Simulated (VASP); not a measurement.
Given:

```
TiSe2
1.0
    1.77000    -3.06573     0.00000
    1.77000     3.06573     0.00000
    0.00000     0.00000     6.01000
Ti Se
1 2
Direct
  0.00000   0.00000   0.00000
  0.33333   0.66667   0.25500
  0.66667   0.33333   0.74500
```
Cell charge +0.5.

Computed with PBE GGA, VASP's PBE PAW potentials (set 64) (plane waves; VASP). Settings: NELECT = 23.5, 400 eV cut-off, 9×9×5 Γ-centred mesh, Gaussian smearing of 0.050 eV, potentials Ti_sv Se.

The cell is charged, with a uniform compensating background.

**Question.** Give the stress tensor in GPa (positive for a compressed cell).

**Answer.** 
```
-11.20    0.00    0.00
  0.00  -11.20    0.00
  0.00    0.00  -11.28
```
The pressure is its mean diagonal, -11.22 GPa.

The compound is TiSe2 in the 1T layered structure. The cell was not relaxed at this level. The run is one of a series of settings (ISMEAR = 0, NELECT = 23.5, SIGMA = 0.05 against the base run), some of them coarse on purpose.
